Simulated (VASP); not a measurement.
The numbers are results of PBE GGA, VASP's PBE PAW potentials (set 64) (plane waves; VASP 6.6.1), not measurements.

VASP ran on this input.

**KPOINTS**
```
Automatic mesh
0
Gamma
6 6 6
0 0 0
```

INCAR:
```
ALGO = Normal
EDIFF = 1E-6
ENCUT = 300
GGA = PE
ISIF = 2
ISMEAR = 0
LASPH = T
LCHARG = F
LMAXMIX = 6
LREAL = F
LWAVE = F
NELM = 100
PREC = Accurate
SIGMA = 0.05
SYSTEM = HfSi2
```

### POSCAR
```
HfSi2
1
    1.8360000000    -7.2850000000     0.0000000000
    1.8360000000     7.2850000000     0.0000000000
    0.0000000000     0.0000000000     3.6410000000
Si Hf
4 2
Direct
  0.5691870000   0.4526560000   0.2457330000
  0.4405220000   0.5601790000   0.7576200000
  0.2401490000   0.7372520000   0.2393340000
  0.7311150000   0.2327710000   0.7705530000
  0.9127380000   0.1217590000   0.2393530000
  0.1062880000   0.8953830000   0.7474070000
```

POTCAR, in this order: Si Hf_pv (PBE.64 set). Program: vasp_std.

Output of the run:

File OUTCAR:
```
 ion  position               nearest neighbor table
   1  0.569  0.453  0.246-   2 2.47   2 2.54   6 2.65   6 2.65   6 2.70   6 2.71   5 2.99   5 3.01
  LATTYP: Found a base centered orthorhombic cell.
 ALAT       =     3.6720000000
 B/A-ratio  =     3.9678649237
 C/A-ratio  =     0.9915577342
 Subroutine PRICEL returns:
 Original cell was already a primitive cell.
 Subroutine GETGRP returns: Found  1 space group operations
The static configuration has the point symmetry C_1 .
The dynamic configuration has the point symmetry C_1 .
 Subroutine INISYM returns: Found  1 space group operations
 Subroutine IBZKPT returns following result:
 Found    112 irreducible k-points:

 Following reciprocal coordinates:
            Coordinates               Weight
  0.000000  0.000000  0.000000      1.000000
  0.166667  0.000000  0.000000      2.000000
  0.000000  0.166667  0.000000      2.000000
  0.333333 -0.000000  0.000000      2.000000
 -0.000000  0.333333  0.000000      2.000000
  0.500000  0.000000  0.000000      1.000000
  0.000000  0.500000  0.000000      1.000000
  0.166667  0.166667  0.000000      2.000000
...
```

### OSZICAR
```
       N       E                     dE             d eps       ncg     rms          rms(c)
DAV:   1     0.850231717966E+02    0.85023E+02   -0.13318E+04  5240   0.968E+02
DAV:   2    -0.401639840230E+02   -0.12519E+03   -0.12236E+03  6156   0.232E+02
DAV:   3    -0.459542767832E+02   -0.57903E+01   -0.57028E+01  6384   0.380E+01
DAV:   4    -0.460382951306E+02   -0.84018E-01   -0.83792E-01  6088   0.538E+00
DAV:   5    -0.460398515850E+02   -0.15565E-02   -0.15555E-02  6330   0.607E-01    0.662E+01
DAV:   6    -0.448546102849E+02    0.11852E+01   -0.37281E+00  5732   0.861E+00    0.415E+01
DAV:   7    -0.447745944829E+02    0.80016E-01   -0.12869E+00  6008   0.607E+00    0.373E+00
DAV:   8    -0.447260535485E+02    0.48541E-01   -0.32439E-01  5714   0.276E+00    0.114E+00
DAV:   9    -0.447272079878E+02   -0.11544E-02   -0.19378E-02  6182   0.778E-01    0.680E-01
DAV:  10    -0.447266718910E+02    0.53610E-03   -0.34715E-03  6038   0.254E-01    0.393E-01
DAV:  11    -0.447266738783E+02   -0.19873E-05   -0.17958E-04  6152   0.733E-02    0.304E-02
DAV:  12    -0.447266717350E+02    0.21433E-05   -0.20779E-05  6146   0.220E-02    0.191E-02
DAV:  13    -0.447266706620E+02    0.10730E-05   -0.33910E-06  5210   0.102E-02    0.119E-02
DAV:  14    -0.447266707774E+02   -0.11535E-06   -0.48987E-07  3994   0.384E-03
   1 F= -.44726671E+02 E0= -.44725724E+02  d E =-.189300E-02
```

OUTCAR:
```
------------------------ aborting loop because EDIFF is reached ----------------------------------------
  FORCE on cell =-STRESS in cart. coord.  units (eV):
  Direction    XX          YY          ZZ          XY          YZ          ZX
  --------------------------------------------------------------------------------------
  Total        2.3841872     -0.6403161      1.0113689     -0.3136634     -0.3878216     -0.2252758
  in kB       39.2191357    -10.5330007     16.6367025     -5.1596654     -6.3795451     -3.7057168
  external PRESSURE =      15.1076125 kB  Pullay stress =       0.0000000 kB
  volume of cell :       97.40
      direct lattice vectors                 reciprocal lattice vectors
     1.836000000 -7.285000000  0.000000000     0.272331155 -0.068634180  0.000000000
     1.836000000  7.285000000  0.000000000     0.272331155  0.068634180  0.000000000
     0.000000000  0.000000000  3.641000000     0.000000000  0.000000000  0.274649821
  FREE ENERGIE OF THE ION-ELECTRON SYSTEM (eV)
  ---------------------------------------------------
  free  energy   TOTEN  =       -44.7266707774 eV

  energy  without entropy=      -44.7247777813  energy(sigma->0) =      -44.72572428
```
(Selected blocks of OUTCAR.)

At this cut-off the stress carries a Pulay error, which pulls relaxed volumes low.

The structure comes from a measured HfSi2 entry of the Crystallography Open Database, whose conditions weren't checked. The cell was not relaxed at this level, atoms are displaced from their ideal sites.
